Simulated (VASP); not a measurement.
Computed with PBE GGA, VASP's PBE PAW potentials (set 64) (plane waves; VASP 6.6.1).

A VASP calculation is set up with these files.

POSCAR:
```
V
1
   -1.5524600000     1.5365920000     1.5171490000
    1.5524600000    -1.5365920000     1.5171490000
    1.5524600000     1.5365920000    -1.5171490000
V
1
Direct
  0.0000000000   0.0000000000   0.0000000000
```

**KPOINTS**
```
Automatic mesh
0
Gamma
15 15 15
0 0 0
```

### INCAR
```
! general
SYSTEM   =  V
PREC     =  Accurate
ENCUT    =  400
LREAL    =  F   ! projection in real space or not
LASPH    =  T

! electronic loop
EDIFF    =  1E-6   ! SCF stop (eV)
NELM     =  100   ! most electronic steps
ALGO     =  Damped
LMAXMIX  =  4

! smearing
ISMEAR   =  1   ! Methfessel-Paxton
SIGMA    =  0.1

! functional
GGA      =  PE

! ions
ISIF     =  2   ! forces and stress, cell fixed

! output
LWAVE    =  F
LCHARG   =  F
```

POTCAR, in this order: V_sv (PBE.64 set). Program: vasp_std.

The resulting files:

File OUTCAR:
```
 ion  position               nearest neighbor table
   1  0.000  0.000  0.000-
  LATTYP: Found a body centered orthorhombic cell.
 ALAT       =     3.0342980000
 B/A-ratio  =     1.0128154848
 C/A-ratio  =     1.0232745762
 Subroutine PRICEL returns:
 Original cell was already a primitive cell.
 Subroutine GETGRP returns: Found  8 space group operations
The static configuration has the point symmetry D_2h.
The dynamic configuration has the point symmetry D_2h.
 Subroutine INISYM returns: Found  8 space group operations
 Subroutine IBZKPT returns following result:
 Found    512 irreducible k-points:

 Following reciprocal coordinates:
            Coordinates               Weight
  0.000000  0.000000  0.000000      1.000000
  0.066667  0.000000  0.000000      4.000000
  0.133333  0.000000 -0.000000      4.000000
  0.200000  0.000000  0.000000      4.000000
  0.266667  0.000000 -0.000000      4.000000
  0.333333  0.000000  0.000000      4.000000
  0.400000  0.000000  0.000000      4.000000
  0.466667  0.000000  0.000000      4.000000
...
```

OSZICAR:
```
       N       E                     dE             d eps       ncg     rms           ort
DAV:   1     0.141620665097E+03    0.14162E+03   -0.63236E+03  5120   0.131E+03
DAV:   2     0.794613355182E+01   -0.13367E+03   -0.13199E+03  5120   0.440E+02
DAV:   3    -0.888201767768E+01   -0.16828E+02   -0.16091E+02  5120   0.154E+02
DAV:   4    -0.103912261583E+02   -0.15092E+01   -0.14099E+01  5120   0.417E+01
DAV:   5    -0.104715077719E+02   -0.80282E-01   -0.79027E-01  5120   0.666E+00
SDA:   6    -0.628917925772E+01    0.41823E+01   -0.69814E+01  5120   0.175E+02   0.000E+00
DMP:   7    -0.742172385738E+01   -0.11325E+01   -0.35096E+01  5120   0.135E+02  -0.123E+02
DMP:   8    -0.843184414070E+01   -0.10101E+01   -0.11288E+01  5120   0.426E+01  -0.377E+01
DMP:   9    -0.878725322337E+01   -0.35541E+00   -0.25410E+00  5120   0.103E+01  -0.103E+01
DMP:  10    -0.890477804098E+01   -0.11752E+00   -0.11953E+00  5120   0.316E+00  -0.451E-01
DMP:  11    -0.892383313305E+01   -0.19055E-01   -0.46800E-01  5120   0.195E+00  -0.203E+00
DMP:  12    -0.894745002311E+01   -0.23617E-01   -0.10334E-01  5120   0.254E-01   0.111E-02
DMP:  13    -0.894829480347E+01   -0.84478E-03   -0.72262E-02  5120   0.263E-01  -0.216E-01
DMP:  14    -0.895202395769E+01   -0.37292E-02   -0.15568E-02  5120   0.364E-02   0.649E-03
DMP:  15    -0.895226074847E+01   -0.23679E-03   -0.78067E-03  5120   0.298E-02  -0.268E-02
DMP:  16    -0.895268559248E+01   -0.42484E-03   -0.34130E-03  5120   0.794E-03   0.156E-03
DMP:  17    -0.895281722690E+01   -0.13163E-03   -0.79994E-04  5120   0.279E-03  -0.207E-03
DMP:  18    -0.895285145148E+01   -0.34225E-04   -0.52679E-04  5120   0.143E-03  -0.301E-04
DMP:  19    -0.895287839518E+01   -0.26944E-04   -0.13765E-04  5120   0.331E-04   0.342E-05
DMP:  20    -0.895288298726E+01   -0.45921E-05   -0.46478E-05  5120   0.162E-04  -0.120E-04
DMP:  21    -0.895288550692E+01   -0.25197E-05   -0.29687E-05  5120   0.716E-05   0.682E-06
DMP:  22    -0.895288693230E+01   -0.14254E-05   -0.55835E-06  5120   0.147E-05  -0.193E-06
DMP:  23    -0.895288710441E+01   -0.17211E-06   -0.35335E-06  5120   0.106E-05  -0.473E-06
   1 F= -.89528871E+01 E0= -.89530762E+01  d E =0.567229E-03
```

**OUTCAR**
```
------------------------ aborting loop because EDIFF is reached ----------------------------------------
  FORCE on cell =-STRESS in cart. coord.  units (eV):
  Direction    XX          YY          ZZ          XY          YZ          ZX
  --------------------------------------------------------------------------------------
  Total       -1.2947488     -1.1786650     -1.0566121      0.0000000      0.0000000      0.0000000
  in kB     -143.2942915   -130.4468963   -116.9388894      0.0000000      0.0000000      0.0000000
  external PRESSURE =    -130.2266924 kB  Pullay stress =       0.0000000 kB
  volume of cell :       14.48
      direct lattice vectors                 reciprocal lattice vectors
    -1.552460000  1.536592000  1.517149000     0.000000000  0.325395421  0.329565521
     1.552460000 -1.536592000  1.517149000     0.322069490  0.000000000  0.329565521
     1.552460000  1.536592000 -1.517149000     0.322069490  0.325395421  0.000000000
 POSITION                                       TOTAL-FORCE (eV/Angst)
 -----------------------------------------------------------------------------------
      0.00000      0.00000      0.00000        -0.000000     -0.000000      0.000000
 -----------------------------------------------------------------------------------
    total drift:                               -0.000000      0.000000      0.000000
  FREE ENERGIE OF THE ION-ELECTRON SYSTEM (eV)
  ---------------------------------------------------
  free  energy   TOTEN  =        -8.9528871044 eV

  energy  without entropy=       -8.9534543338  energy(sigma->0) =       -8.95307618
```
(Selected blocks of OUTCAR.)

OUTCAR:
```
 val. band max:        8.8409628948   @ k =   0.2667   0.0000  -0.0000

 cond. band min:       8.8496946454   @ k =   0.0667   0.0667   0.0667


 Fermi energy:         8.8415927405

 k-point     1 :       0.0000    0.0000    0.0000
  band No.  band energies     occupation
      1     -54.9601      2.00000
      2     -28.3726      2.00000
      3     -28.3713      2.00000
      4     -28.3703      2.00000
      5       2.4174      2.00000
      6       9.1489     -0.00012
      7       9.2444     -0.00000
      8       9.3178     -0.00000
      9      10.9854      0.00000
     10      11.1488      0.00000

 k-point     2 :       0.0667    0.0000    0.0000
  band No.  band energies     occupation
      1     -54.9536      2.00000
      2     -28.4026      2.00000
      3     -28.3828      2.00000
      4     -28.3713      2.00000
      5       2.5876      2.00000
      6       9.1147     -0.00074
      7       9.2994     -0.00000
      8       9.3240     -0.00000
      9      10.9830      0.00000
     10      11.0835      0.00000

 k-point     3 :       0.1333    0.0000   -0.0000
  band No.  band energies     occupation
      1     -54.9362      2.00000
      2     -28.4939      2.00000
      3     -28.4124      2.00000
      4     -28.3733      2.00000
      5       3.0797      2.00000
      6       8.9254     -0.00177
      7       9.2130     -0.00000
      8       9.6556     -0.00000
      9      10.8948      0.00000
     10      11.0450      0.00000

 k-point     4 :       0.2000    0.0000    0.0000
  band No.  band energies     occupation
      1     -54.9096      2.00000
      2     -28.6248      2.00000
      3     -28.4548      2.00000
      4     -28.3756      2.00000
      5       3.8316      2.00000
      6       8.6490      2.02060
      7       9.0231     -0.02718
      8      10.1861     -0.00000
      9      10.8216     -0.00000
     10      11.0917      0.00000

 k-point     5 :       0.2667    0.0000   -0.0000
...
```

The all-band solver leaves the empty bands unoptimised.

The crystal is bcc V with its cell stretched and strained to a body-centred orthorhombic one. The cell was not relaxed at this level. The run is one of a series of settings (ALGO = Damped against the base run), some of them coarse on purpose. The run is not spin-polarised, so no magnetic state was tried.
